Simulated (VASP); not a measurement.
Computed with PBEsol GGA, VASP's PBE PAW potentials (set 64) (plane waves; VASP).

VASP ran on this input.

KPOINTS:
```
k-points along high-symmetry lines
15
Line-mode
Reciprocal
  0.000000   0.000000   0.000000 ! GAMMA
  0.000000   0.500000   0.000000 ! X

  0.000000   0.500000   0.000000 ! X
  0.500000   0.500000   0.000000 ! M

  0.500000   0.500000   0.000000 ! M
  0.000000   0.000000   0.000000 ! GAMMA

  0.000000   0.000000   0.000000 ! GAMMA
  0.500000   0.500000   0.500000 ! R

  0.500000   0.500000   0.500000 ! R
  0.000000   0.500000   0.000000 ! X

  0.500000   0.500000   0.500000 ! R
  0.500000   0.500000   0.000000 ! M
```

POSCAR:
```
CdNi3N
1
    3.8020305150     0.0000000000     0.0000000000
    0.0000000000     3.8020305150     0.0000000000
    0.0000000000     0.0000000000     3.8020305150
Cd Ni N
1 3 1
Direct
  0.0000000000   0.0000000000   0.0000000000
  0.5000000000   0.5000000000   0.0000000000
  0.0000000000   0.5000000000   0.5000000000
  0.5000000000   0.0000000000   0.5000000000
  0.5000000000   0.5000000000   0.5000000000
```

INCAR:
```
SYSTEM = CdNi3N
PREC = Accurate; ENCUT = 520; LREAL = .FALSE.
LASPH = .TRUE.; ICHARG = 11
EDIFF = 1E-7; NELM = 100; ALGO = Normal
LMAXMIX = 4
ISMEAR = 0; SIGMA = 0.05
GGA = PS
LWAVE = .FALSE.; LCHARG = .FALSE.; LORBIT = 11
```

POTCAR, in this order: Cd Ni N (PBE.64 set). Program: vasp_std. Read from the step before: CHGCAR.

The resulting files:

### OSZICAR
```
       N       E                     dE             d eps       ncg     rms          rms(c)
DAV:   1     0.376600888573E+03    0.37660E+03   -0.23396E+04  5104   0.226E+03
DAV:   2     0.473931366732E+01   -0.37186E+03   -0.35315E+03  5092   0.449E+02
DAV:   3    -0.271140119946E+02   -0.31853E+02   -0.30630E+02  5784   0.156E+02
DAV:   4    -0.281617740527E+02   -0.10478E+01   -0.10355E+01  5400   0.258E+01
DAV:   5    -0.281872201393E+02   -0.25446E-01   -0.25434E-01  5468   0.381E+00
DAV:   6    -0.281882875834E+02   -0.10674E-02   -0.10674E-02  5752   0.787E-01
DAV:   7    -0.281883508592E+02   -0.63276E-04   -0.63275E-04  6652   0.167E-01
DAV:   8    -0.281883529454E+02   -0.20862E-05   -0.20866E-05  5916   0.253E-02
DAV:   9    -0.281883530596E+02   -0.11428E-06   -0.11436E-06  3888   0.416E-03
DAV:  10    -0.281883530624E+02   -0.27958E-08   -0.18946E-08  2900   0.770E-04
   1 F= -.28188353E+02 E0= -.28183153E+02  d E =-.104006E-01
```

File OUTCAR:
```
 val. band max:        7.6960289707   @ k =   0.1071   0.5000   0.1071

 cond. band min:       7.6986657825   @ k =   0.3929   0.3929   0.0000



 k-point     1 :       0.0000    0.0000    0.0000
  band No.  band energies     occupation
      1      -9.3094      2.00000
      2      -1.2235      2.00000
      3      -1.2235      2.00000
      4      -0.9146      2.00000
      5      -0.9146      2.00000
      6      -0.9146      2.00000
      7       0.0830      2.00000
      8       2.7112      2.00000
      9       2.7112      2.00000
     10       2.7112      2.00000
     11       4.7592      2.00000
     12       4.7592      2.00000
     13       4.7592      2.00000
     14       5.5043      2.00000
     15       5.5043      2.00000
     16       6.2426      2.00000
     17       6.2426      2.00000
     18       6.7745      2.00000
     19       6.7745      2.00000
     20       6.7745      2.00000
     21       7.2099      2.00000
     22       7.2099      2.00000
     23       7.2099      2.00000
     24       7.4437      2.00000
     25       9.2654      0.00000
     26      11.7458      0.00000
     27      11.7458      0.00000
     28      11.7458      0.00000

 k-point     2 :       0.0000    0.0357    0.0000
  band No.  band energies     occupation
      1      -9.3041      2.00000
      2      -1.2219      2.00000
      3      -1.2197      2.00000
      4      -0.9155      2.00000
      5      -0.9155      2.00000
      6      -0.9140      2.00000
      7       0.0873      2.00000
      8       2.6781      2.00000
      9       2.7073      2.00000
     10       2.7073      2.00000
     11       4.7590      2.00000
     12       4.7652      2.00000
     13       4.7652      2.00000
     14       5.4974      2.00000
     15       5.5092      2.00000
     16       6.2423      2.00000
     17       6.2548      2.00000
     18       6.7679      2.00000
     19       6.7679      2.00000
     20       6.7733      2.00000
     21       7.2099      2.00000
...
```

The density is held fixed in this step, so its total energy and stress have no physical meaning.

The structure comes from a computed database's CdNi3N entry (Pm-3m); how it stands against other phases isn't given here. It was relaxed first. The run is not spin-polarised, so no magnetic state was tried. The electron count is odd and the run is not spin-polarised, which forces a metal.
